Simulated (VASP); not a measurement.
## Nb₃Si (space group Pm-3m): computed properties

All values below come from LDA (Ceperley-Alder, Perdew-Zunger), VASP's LDA PAW potentials (set 64) (plane waves; VASP).

| Quantity | Value |
|---|---|
| space group | Pm-3m (221) |
| cell | a = b = c = 3.996 Å, α = β = γ = 90.00° |
| volume per atom | 15.96 Å³/atom |
| band gap (over mesh and band path) | none (metal, semimetal or under 0.01 eV) |
| density | 7.98 g/cm³ |
| optical Γ-point spectrum | 213 (×3), 245 (×3), 298 (×3) cm⁻¹ |
| C11 | 104 GPa |
| C12 | 251 GPa |
| C44 | 81.7 GPa |

```
CELL_PARAMETERS angstrom
      3.99627     0.00000     0.00000
      0.00000     3.99627     0.00000
      0.00000     0.00000     3.99627
ATOMIC_POSITIONS crystal
  Si 0.00000 0.00000 0.00000
  Nb 0.00000 0.50000 0.50000
  Nb 0.50000 0.00000 0.50000
  Nb 0.50000 0.50000 0.00000
```

Finite-difference elastic constants of metals are sensitive to mesh and smearing; shear constants can be off by tens of GPa.

The structure comes from a measured Nb3Si entry (Pm-3m) of the Crystallography Open Database, whose conditions weren't checked. It was relaxed first, which changed the volume by -15 %. Symmetry was kept, so distortions that lower it aren't found. C11 lies below C12, so at this level the cubic structure is mechanically unstable against a tetragonal shear: the values describe a structure held by symmetry, not a stable phase. The electron count is odd and the run is not spin-polarised, which forces a metal.
